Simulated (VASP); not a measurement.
All values below come from LDA (Ceperley-Alder, Perdew-Zunger), VASP's LDA PAW potentials (set 64) (plane waves; VASP).

VASP ran on this input.

**KPOINTS**
```
Automatic mesh
0
Gamma
10 10 10
0 0 0
```

INCAR:
```
! general
SYSTEM =Sn
PREC   =Accurate
ENCUT  =500
LREAL  =F
LASPH  =T

! electronic loop
EDIFF  =1E-6
NELM   =100
ALGO   =Normal
LMAXMIX=4

! smearing
ISMEAR =1
SIGMA  =0.1

! ions
IBRION =2
NSW    =40
ISIF   =3
EDIFFG =-0.02

! output
LWAVE  =F
LCHARG =F
```

POSCAR:
```
Sn
1
    0.0000000000     3.2382600529     3.2382600529
    3.2382600529     0.0000000000     3.2382600529
    3.2382600529     3.2382600529     0.0000000000
Sn
2
Direct
  0.0000000000   0.0000000000   0.0000000000
  0.2500000000   0.2500000000   0.2500000000
```

POTCAR, in this order: Sn_d (LDA.64 set). Program: vasp_std.

Output of the run:

**OSZICAR**
```
       N       E                     dE             d eps       ncg     rms          rms(c)
DAV:   1     0.206892167568E+03    0.20689E+03   -0.14896E+04  1696   0.219E+03
DAV:   2     0.112044314730E+02   -0.19569E+03   -0.19333E+03  1692   0.441E+02
DAV:   3    -0.838806242980E+01   -0.19592E+02   -0.19439E+02  1910   0.147E+02
DAV:   4    -0.904242787689E+01   -0.65437E+00   -0.65347E+00  1908   0.296E+01
DAV:   5    -0.906888924851E+01   -0.26461E-01   -0.26460E-01  2348   0.556E+00    0.335E+00
DAV:   6    -0.898248894085E+01    0.86400E-01   -0.45415E-02  1862   0.261E+00    0.190E+00
DAV:   7    -0.893911297786E+01    0.43376E-01   -0.75333E-02  1746   0.252E+00    0.149E-01
DAV:   8    -0.893964715795E+01   -0.53418E-03   -0.47635E-03  1928   0.850E-01    0.669E-02
DAV:   9    -0.893974728023E+01   -0.10012E-03   -0.17216E-04  2204   0.115E-01    0.216E-02
DAV:  10    -0.893974357839E+01    0.37018E-05   -0.25948E-05  2198   0.681E-02    0.607E-03
DAV:  11    -0.893974409724E+01   -0.51885E-06   -0.13035E-06  1334   0.923E-03
   1 F= -.89397441E+01 E0= -.89396212E+01  d E =-.893974E+01
```

**OUTCAR**
```
------------------------ aborting loop because EDIFF is reached ----------------------------------------
  FORCE on cell =-STRESS in cart. coord.  units (eV):
  Direction    XX          YY          ZZ          XY          YZ          ZX
  --------------------------------------------------------------------------------------
  Total       -0.0133943     -0.0133943     -0.0133943      0.0000000      0.0000000      0.0000000
  in kB       -0.3159851     -0.3159851     -0.3159851      0.0000000      0.0000000      0.0000000
  external PRESSURE =      -0.3159851 kB  Pullay stress =       0.0000000 kB
  volume of cell :       67.91
      direct lattice vectors                 reciprocal lattice vectors
     0.000000000  3.238260053  3.238260053    -0.154403906  0.154403906  0.154403906
     3.238260053  0.000000000  3.238260053     0.154403906 -0.154403906  0.154403906
     3.238260053  3.238260053  0.000000000     0.154403906  0.154403906 -0.154403906
 POSITION                                       TOTAL-FORCE (eV/Angst)
 -----------------------------------------------------------------------------------
      0.00000      0.00000      0.00000        -0.000000     -0.000000     -0.000000
      1.61913      1.61913      1.61913         0.000000      0.000000      0.000000
 -----------------------------------------------------------------------------------
    total drift:                                0.000000      0.000000      0.000000
  FREE ENERGIE OF THE ION-ELECTRON SYSTEM (eV)
  ---------------------------------------------------
  free  energy   TOTEN  =        -8.9397440972 eV

  energy  without entropy=       -8.9393755454  energy(sigma->0) =       -8.93962125

 reached required accuracy - stopping structural energy minimisation
```
(Selected blocks of OUTCAR.)

The compound is Sn in the diamond structure, grey tin, stable below 13 °C. It was relaxed first.
